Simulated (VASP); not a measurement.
Output of a VASP run:

OUTCAR:
```
 ion  position               nearest neighbor table
   1  0.000  0.000  0.000-   2 2.39   2 2.39   2 2.47   2 2.47   2 2.47   2 2.52
   2  0.495  0.505  0.505-   1 2.39   1 2.39   1 2.47   1 2.47   1 2.47   1 2.52
  LATTYP: Found a face centered orthorhombic cell.
 ALAT       =     4.7759200000
 B/A-ratio  =     1.0332304561
 C/A-ratio  =     1.0455991725
 Subroutine PRICEL returns:
 Original cell was already a primitive cell.
 Subroutine GETGRP returns: Found  4 space group operations
The static configuration has the point symmetry C_2v.
The dynamic configuration has the point symmetry C_2v.
 Subroutine INISYM returns: Found  4 space group operations
 Subroutine IBZKPT returns following result:
 Found     95 irreducible k-points:

 Following reciprocal coordinates:
            Coordinates               Weight
  0.000000  0.000000  0.000000      1.000000
  0.125000  0.000000 -0.000000      8.000000
  0.250000  0.000000 -0.000000      8.000000
  0.375000 -0.000000 -0.000000      8.000000
  0.500000  0.000000 -0.000000      4.000000
  0.125000  0.125000  0.000000      2.000000
  0.250000  0.125000 -0.000000      8.000000
  0.375000  0.125000 -0.000000      8.000000
  0.500000  0.125000 -0.000000      8.000000
 -0.375000  0.125000  0.000000      8.000000
 -0.250000  0.125000  0.000000      8.000000
 -0.125000  0.125000  0.000000      4.000000
  0.250000  0.250000  0.000000      2.000000
  0.375000  0.250000 -0.000000      8.000000
  0.500000  0.250000 -0.000000      8.000000
 -0.375000  0.250000  0.000000      8.000000
 -0.250000  0.250000  0.000000      4.000000
  0.375000  0.375000  0.000000      2.000000
  0.500000  0.375000  0.000000      8.000000
 -0.375000  0.375000  0.000000      4.000000
  0.500000  0.500000  0.000000      1.000000
  0.125000  0.000000  0.125000      2.000000
  0.250000  0.000000  0.125000      8.000000
  0.375000 -0.000000  0.125000      8.000000
  0.500000 -0.000000  0.125000      8.000000
 -0.375000  0.000000  0.125000      8.000000
 -0.250000  0.000000  0.125000      8.000000
 -0.125000  0.000000  0.125000      4.000000
  0.000000  0.125000  0.125000      2.000000
  0.250000  0.125000  0.125000      4.000000
  0.375000  0.125000  0.125000      8.000000
  0.500000  0.125000  0.125000      8.000000
 -0.375000  0.125000  0.125000      8.000000
 -0.250000  0.125000  0.125000      8.000000
 -0.125000  0.125000  0.125000      8.000000
  0.375000  0.250000  0.125000      4.000000
  0.500000  0.250000  0.125000      8.000000
 -0.375000  0.250000  0.125000      8.000000
 -0.250000  0.250000  0.125000      8.000000
 -0.125000  0.250000  0.125000      4.000000
   k-points           NKPTS =     95   k-points in BZ     NKDIM =     95   number of bands    NBANDS=     12
   number of dos      NEDOS =    301   number of ions     NIONS =      2
   total plane-waves  NPLWV =  21952
   dimension x,y,z NGX =    28 NGY =   28 NGZ =   28
   dimension x,y,z NGXF=    56 NGYF=   56 NGZF=   56
   ions per type =               1   1
   PREC   = accura    normal or accurate (medium, high low for compatibility)
   ISTART =      0    job   : 0-new  1-cont  2-samecut
   ICHARG =      2    charge: 1-file 2-atom 10-const
   ISPIN  =      1    spin polarized calculation?
   LNONCOLLINEAR =      F non collinear calculations
   LSORBIT =      F    spin-orbit coupling
   INIWAV =      1    electr: 0-lowe 1-rand  2-diag
   ENCUT  =  520.0 eV  38.22 Ry    6.18 a.u.   6.38  6.42  6.53*2*pi/ulx,y,z
   NELM   =    100;   NELMIN=  2; NELMDL= -5     # of ELM steps
   EDIFF  = 0.1E-05   stopping-criterion for ELM
   LREAL  =      F    real-space projection
   NLSPLINE    = F    spline interpolate recip. space projectors
   LMAXMIX     =    4 max onsite mixed and CHGCAR
   VOSKOWN=      0    Vosko Wilk Nusair interpolation
   EDIFFG = 0.1E-04   stopping-criterion for IOM
   NSW    =      0    number of steps for IOM
...
```

OSZICAR:
```
       N       E                     dE             d eps       ncg     rms          rms(c)
DAV:   1     0.574987142241E+02    0.57499E+02   -0.87577E+03  2288   0.134E+03
DAV:   2    -0.183312860199E+02   -0.75830E+02   -0.69206E+02  2972   0.254E+02
DAV:   3    -0.218111732738E+02   -0.34799E+01   -0.34551E+01  2976   0.490E+01
DAV:   4    -0.219159412509E+02   -0.10477E+00   -0.10471E+00  3052   0.789E+00
DAV:   5    -0.219181261473E+02   -0.21849E-02   -0.21848E-02  2952   0.939E-01    0.313E+01
DAV:   6    -0.183843661632E+02    0.35338E+01   -0.18132E+01  2752   0.308E+01    0.322E+01
DAV:   7    -0.182244883442E+02    0.15988E+00   -0.13825E+00  2924   0.889E+00    0.240E+01
DAV:   8    -0.182155926297E+02    0.88957E-02   -0.28712E-01  2712   0.506E+00    0.871E+00
DAV:   9    -0.182030449649E+02    0.12548E-01   -0.48941E-02  2852   0.186E+00    0.690E-01
DAV:  10    -0.182031742694E+02   -0.12930E-03   -0.80450E-04  2828   0.286E-01    0.606E-01
DAV:  11    -0.182033752023E+02   -0.20093E-03   -0.84239E-04  2688   0.323E-01    0.878E-02
DAV:  12    -0.182033692571E+02    0.59451E-05   -0.85065E-05  2784   0.848E-02    0.125E-01
DAV:  13    -0.182033685204E+02    0.73673E-06   -0.44988E-06  2820   0.202E-02
   1 F= -.18203369E+02 E0= -.18203322E+02  d E =-.937227E-04
```

**OUTCAR**
```
------------------------ aborting loop because EDIFF is reached ----------------------------------------
  FORCE on cell =-STRESS in cart. coord.  units (eV):
  Direction    XX          YY          ZZ          XY          YZ          ZX
  --------------------------------------------------------------------------------------
  Total       -0.6303986     -0.1961666      1.3552257      0.0000000      0.0000000      0.0000000
  in kB      -34.3282978    -10.6822365     73.7986872      0.0000000      0.0000000      0.0000000
  external PRESSURE =       9.5960510 kB  Pullay stress =       0.0000000 kB
  volume of cell :       29.42
      direct lattice vectors                 reciprocal lattice vectors
     0.000000000  2.467313000  2.387960000    -0.200252398  0.202649603  0.209383742
     2.496849000  0.000000000  2.387960000     0.200252398 -0.202649603  0.209383742
     2.496849000  2.467313000  0.000000000     0.200252398  0.202649603 -0.209383742
 POSITION                                       TOTAL-FORCE (eV/Angst)
 -----------------------------------------------------------------------------------
      0.00000      0.00000      0.00000        -0.008601      0.000000      0.000000
      2.51995      2.46731      2.38796         0.008601      0.000000      0.000000
 -----------------------------------------------------------------------------------
    total drift:                                0.000054      0.000000      0.000000
  FREE ENERGIE OF THE ION-ELECTRON SYSTEM (eV)
  ---------------------------------------------------
  free  energy   TOTEN  =       -18.2033685204 eV

  energy  without entropy=      -18.2032747977  energy(sigma->0) =      -18.20332166
```
(Selected blocks of OUTCAR.)

POSCAR:
```
YN
1
    0.0000000000     2.4673130000     2.3879600000
    2.4968490000     0.0000000000     2.3879600000
    2.4968490000     2.4673130000     0.0000000000
Y N
1 1
Direct
  0.0000000000   0.0000000000   0.0000000000
  0.4953730000   0.5046270000   0.5046270000
```

**Question.** Write an INCAR and KPOINTS that could have produced this output.

**Answer.** This is not unique; one that fits is the input of the run itself, PBE GGA, plane waves, VASP's PBE PAW potentials (set 64).

INCAR:
```
# general
SYSTEM  = YN
PREC    = Accurate
ENCUT   = 520
LREAL   = .False.
LASPH   = .True.

# electronic loop
EDIFF   = 1E-6
NELM    = 100
ALGO    = Normal
LMAXMIX = 4

# smearing
ISMEAR  = 0
SIGMA   = 0.05

# functional
GGA     = PE

# ions
ISIF    = 2

# output
LWAVE   = .False.
LCHARG  = .False.
```

KPOINTS:
```
Automatic mesh
0
Gamma
  8 8 8
```

POTCAR, in this order: Y_sv N (PBE.64 set). Program: vasp_std.

The compound is YN in the rock salt structure. The cell was not relaxed at this level, atoms are displaced from their ideal sites.
